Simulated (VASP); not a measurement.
Method: LDA (Ceperley-Alder, Perdew-Zunger), VASP's LDA PAW potentials (set 64) (plane waves; VASP).

A VASP calculation is set up with these files.

### KPOINTS
```
Automatic
0
Gamma
7 7 7
```

**INCAR**
```
SYSTEM  =  Mg2Sn
PREC  =  Accurate; ENCUT  =  400; LREAL  =  .FALSE.
LASPH  =  .TRUE.
EDIFF  =  1E-8; NELM  =  100; ALGO  =  Normal
LMAXMIX  =  4
ISMEAR  =  1; SIGMA  =  0.1
IBRION  =  1; NSW  =  30; ISIF  =  2
EDIFFG  =  -0.001
LWAVE  =  .FALSE.; LCHARG  =  .FALSE.
```

POSCAR:
```
Mg2Sn
1
   -0.0000000000     3.3253102027     3.3253102027
    3.3253102027     0.0000000000     3.3253102027
    3.3253102027     3.3253102027    -0.0000000000
Mg Sn
2 1
Direct
  0.2500000000   0.2500000000   0.2500000000
  0.7500000000   0.7500000000   0.7500000000
  0.0000000000   0.0000000000   1.0000000000
```

POTCAR, in this order: Mg Sn_d (LDA.64 set). Program: vasp_std.

The resulting files:

OSZICAR:
```
       N       E                     dE             d eps       ncg     rms          rms(c)
DAV:   1     0.803225901048E+02    0.80323E+02   -0.76317E+03   520   0.125E+03
DAV:   2    -0.295545714789E+01   -0.83278E+02   -0.81933E+02   535   0.285E+02
DAV:   3    -0.915721336499E+01   -0.62018E+01   -0.61001E+01   670   0.803E+01
DAV:   4    -0.930390219270E+01   -0.14669E+00   -0.14666E+00   601   0.135E+01
DAV:   5    -0.930929180661E+01   -0.53896E-02   -0.53895E-02   711   0.237E+00    0.349E+00
DAV:   6    -0.901197708249E+01    0.29731E+00   -0.31648E-01   620   0.242E+00    0.190E+00
DAV:   7    -0.892731493749E+01    0.84662E-01   -0.24358E-01   620   0.322E+00    0.446E-01
DAV:   8    -0.892616518653E+01    0.11498E-02   -0.16102E-02   640   0.163E+00    0.172E-01
DAV:   9    -0.892602779237E+01    0.13739E-03   -0.15462E-03   635   0.499E-01    0.414E-02
DAV:  10    -0.892597140584E+01    0.56387E-04   -0.16169E-04   619   0.777E-02    0.145E-02
DAV:  11    -0.892597123751E+01    0.16833E-06   -0.28167E-05   660   0.486E-02    0.730E-03
DAV:  12    -0.892597096249E+01    0.27502E-06   -0.87392E-07   605   0.122E-02    0.511E-03
DAV:  13    -0.892597083525E+01    0.12723E-06   -0.35833E-07   665   0.662E-03    0.899E-04
DAV:  14    -0.892597083322E+01    0.20336E-08   -0.28941E-08   565   0.148E-03
   1 F= -.89259708E+01 E0= -.89260172E+01  d E =-.892597E+01
```

### OUTCAR
```
------------------------ aborting loop because EDIFF is reached ----------------------------------------
  FORCE on cell =-STRESS in cart. coord.  units (eV):
  Direction    XX          YY          ZZ          XY          YZ          ZX
  --------------------------------------------------------------------------------------
  Total       -0.0149548     -0.0149548     -0.0149548      0.0000000      0.0000000     -0.0000000
  in kB       -0.3258107     -0.3258107     -0.3258107      0.0000000      0.0000000     -0.0000000
  external PRESSURE =      -0.3258107 kB  Pullay stress =       0.0000000 kB
  volume of cell :       73.54
      direct lattice vectors                 reciprocal lattice vectors
     0.000000000  3.325310203  3.325310203    -0.150361912  0.150361912  0.150361912
     3.325310203  0.000000000  3.325310203     0.150361912 -0.150361912  0.150361912
     3.325310203  3.325310203  0.000000000     0.150361912  0.150361912 -0.150361912
  FREE ENERGIE OF THE ION-ELECTRON SYSTEM (eV)
  ---------------------------------------------------
  free  energy   TOTEN  =        -8.9259708332 eV

  energy  without entropy=       -8.9261098771  energy(sigma->0) =       -8.92601718

 reached required accuracy - stopping structural energy minimisation
```
(Selected blocks of OUTCAR.)

The compound is Mg2Sn in the antifluorite structure. It was relaxed first. The start is the result of an earlier pass.
